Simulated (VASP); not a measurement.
These are PBEsol GGA, VASP's PBE PAW potentials (set 64) (plane waves; VASP) values and carry that method's errors.

A VASP calculation is set up with these files.

**INCAR**
```
SYSTEM=SnS2
PREC=Accurate; ENCUT=500; LREAL=.FALSE.
LASPH=.TRUE.
EDIFF=1E-6; NELM=100; ALGO=Normal
LMAXMIX=4
ISMEAR=1; SIGMA=0.1
GGA=PS
IBRION=2; NSW=40; ISIF=3
EDIFFG=-0.02; PSTRESS=450
LWAVE=.FALSE.; LCHARG=.FALSE.
```

File POSCAR:
```
SnS2
1
    1.6744031659    -2.9001702190     0.0000000000
    1.6744031659     2.9001702190    -0.0000000000
    0.0000000000     0.0000000000     4.6967299615
Sn S
1 2
Direct
  1.0000000000   1.0000000000   1.0000000000
  0.3333330000   0.6666670000   0.3096560227
  0.6666670000   0.3333330000   0.6903439773
```

### KPOINTS
```
Regular mesh
0
Gamma
  11 11 7
```

POTCAR, in this order: Sn_d S (PBE.64 set). Program: vasp_std.

Without a dispersion term in the relaxation, distances and binding between the weakly bound layers, chains or molecules are unreliable, and so is what depends on them. Unless said otherwise, spin-orbit coupling is left out, though it shifts the bands of the heavy elements here.

### Question
Predict the energy per atom (σ→0), volume per atom, band gap (on the k-mesh).

### Answer

The energy per atom (σ→0) is -4.098 eV/atom, the band gap (on the k-mesh) comes out as none (metal, semimetal or under 0.01 eV) and the volume per atom comes out as 15.17 Å³/atom.

OSZICAR:
```
...
   8 F= 0.48412880E+00 E0= 0.48403641E+00  d E =-.938987E-03
       N       E                     dE             d eps       ncg     rms          rms(c)
DAV:   1    -0.122944151256E+02    0.23241E-02   -0.64054E-03  3928   0.694E-01    0.751E-02
DAV:   2    -0.122943197242E+02    0.95401E-04   -0.43286E-04  4220   0.302E-01    0.435E-02
DAV:   3    -0.122942846613E+02    0.35063E-04   -0.50032E-05  4756   0.111E-01    0.173E-02
DAV:   4    -0.122942790494E+02    0.56119E-05   -0.10128E-05  4774   0.517E-02    0.535E-03
DAV:   5    -0.122942790152E+02    0.34197E-07   -0.10540E-06  1865   0.142E-02
   9 F= 0.48398906E+00 E0= 0.48389791E+00  d E =-.139744E-03
```

The compound is SnS2 in the 1T layered structure. This run relaxes it under an external pressure of 45 GPa. Symmetry was kept, so distortions that lower it aren't found.
